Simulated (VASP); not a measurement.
All values below come from PBE GGA + U (Dudarev), VASP's PBE PAW potentials (set 64) (plane waves; VASP).

VASP ran on this input.

INCAR:
```
EDIFF=1E-6   ! SCF stop (eV)
GGA=PE
LASPH=T   ! aspherical one-centre terms
LREAL=F   ! projection in real space or not
LDAUU=5.0 0
LDAU=T
LDAUTYPE=2
SIGMA=0.05
PREC=Accurate
LDAUJ=0 0
LWAVE=F
ISIF=2
ALGO=Normal
LMAXMIX=6
NELM=100
SYSTEM=WS2
ISMEAR=-1
LCHARG=F
LDAUL=2 -1
ENCUT=300   ! plane-wave cut-off (eV)
```

KPOINTS:
```
K-points
0
Gamma
7 7 1
0 0 0
```

File POSCAR:
```
WS2
1
    3.5895320000     0.0000000000     0.0000000000
   -1.7947660000     3.1086260000     0.0000000000
    0.0000000000     0.0000000000    16.9184800000
W S
1 2
Direct
  0.0000000000   0.0000000000   0.5000000000
  0.3333330000   0.6666670000   0.5862510000
  0.6666670000   0.3333330000   0.4137490000
```

POTCAR, in this order: W_sv S (PBE.64 set). Program: vasp_std.

What VASP printed:

File OSZICAR:
```
       N       E                     dE             d eps       ncg     rms          rms(c)
DAV:   1     0.129495508884E+03    0.12950E+03   -0.11358E+04   344   0.815E+02
DAV:   2    -0.874634251066E+01   -0.13824E+03   -0.13677E+03   351   0.215E+02
DAV:   3    -0.192000787042E+02   -0.10454E+02   -0.10382E+02   380   0.595E+01
DAV:   4    -0.193697969846E+02   -0.16972E+00   -0.16932E+00   384   0.837E+00
DAV:   5    -0.193743159539E+02   -0.45190E-02   -0.45151E-02   382   0.127E+00    0.178E+01
DAV:   6    -0.169175272372E+02    0.24568E+01   -0.17258E+01   316   0.260E+01    0.888E+00
DAV:   7    -0.168117227595E+02    0.10580E+00   -0.18086E+00   329   0.733E+00    0.385E+00
DAV:   8    -0.167882933322E+02    0.23429E-01   -0.27896E-01   310   0.358E+00    0.826E-01
DAV:   9    -0.167952423540E+02   -0.69490E-02   -0.22072E-02   396   0.869E-01    0.509E-01
DAV:  10    -0.168041929749E+02   -0.89506E-02   -0.18403E-02   324   0.437E-01    0.327E-01
DAV:  11    -0.168122258202E+02   -0.80328E-02   -0.22098E-02   346   0.482E-01    0.199E-01
DAV:  12    -0.168168684263E+02   -0.46426E-02   -0.40490E-02   322   0.641E-01    0.933E-02
DAV:  13    -0.168175190184E+02   -0.65059E-03   -0.62174E-04   324   0.154E-01    0.318E-02
DAV:  14    -0.168175894546E+02   -0.70436E-04   -0.13471E-04   333   0.483E-02    0.231E-02
DAV:  15    -0.168176247360E+02   -0.35281E-04   -0.36865E-05   333   0.299E-02    0.744E-03
DAV:  16    -0.168176521622E+02   -0.27426E-04   -0.25065E-06   290   0.110E-02    0.842E-03
DAV:  17    -0.168176710025E+02   -0.18840E-04   -0.18925E-06   239   0.669E-03    0.241E-03
DAV:  18    -0.168176905170E+02   -0.19515E-04   -0.49579E-06   268   0.102E-02    0.571E-03
DAV:  19    -0.168176941450E+02   -0.36279E-05   -0.54233E-07   220   0.437E-03    0.114E-03
DAV:  20    -0.168176961988E+02   -0.20538E-05   -0.24910E-07   167   0.221E-03    0.418E-04
DAV:  21    -0.168176976870E+02   -0.14883E-05   -0.64047E-08   209   0.107E-03    0.297E-04
DAV:  22    -0.168176983247E+02   -0.63768E-06   -0.21812E-08   182   0.590E-04
   1 F= -.16817698E+02 E0= -.16813286E+02  d E =-.882482E-02
```

### OUTCAR
```
------------------------ aborting loop because EDIFF is reached ----------------------------------------
  FORCE on cell =-STRESS in cart. coord.  units (eV):
  Direction    XX          YY          ZZ          XY          YZ          ZX
  --------------------------------------------------------------------------------------
  Total       -5.9946210     -5.9946214     -2.2979299      0.0000000      0.0000000      0.0000000
  in kB      -50.8750288    -50.8750320    -19.5020250      0.0000000      0.0000000      0.0000000
  external PRESSURE =     -40.4173619 kB  Pullay stress =       0.0000000 kB
  volume of cell :      188.79
      direct lattice vectors                 reciprocal lattice vectors
     3.589532000  0.000000000  0.000000000     0.278587849  0.160842765  0.000000000
    -1.794766000  3.108626000  0.000000000     0.000000000  0.321685529  0.000000000
     0.000000000  0.000000000 16.918480000     0.000000000  0.000000000  0.059106965
 POSITION                                       TOTAL-FORCE (eV/Angst)
 -----------------------------------------------------------------------------------
      0.00000      0.00000      8.45924        -0.000000      0.000000      0.000000
     -0.00000      2.07242      9.91848         0.000000     -0.000000     -0.717102
      1.79477      1.03621      7.00000        -0.000000      0.000000      0.717102
 -----------------------------------------------------------------------------------
    total drift:                               -0.000000      0.000000      0.000000
  FREE ENERGIE OF THE ION-ELECTRON SYSTEM (eV)
  ---------------------------------------------------
  free  energy   TOTEN  =       -16.8176983247 eV

  energy  without entropy=      -16.8088735052  energy(sigma->0) =      -16.81328591
```
(Selected blocks of OUTCAR.)

At this cut-off the stress carries a Pulay error, which pulls relaxed volumes low. The cell holds a wide vacuum, so values per volume refer to the whole cell.

The cell is a sheet with vacuum, built from a generated structure.
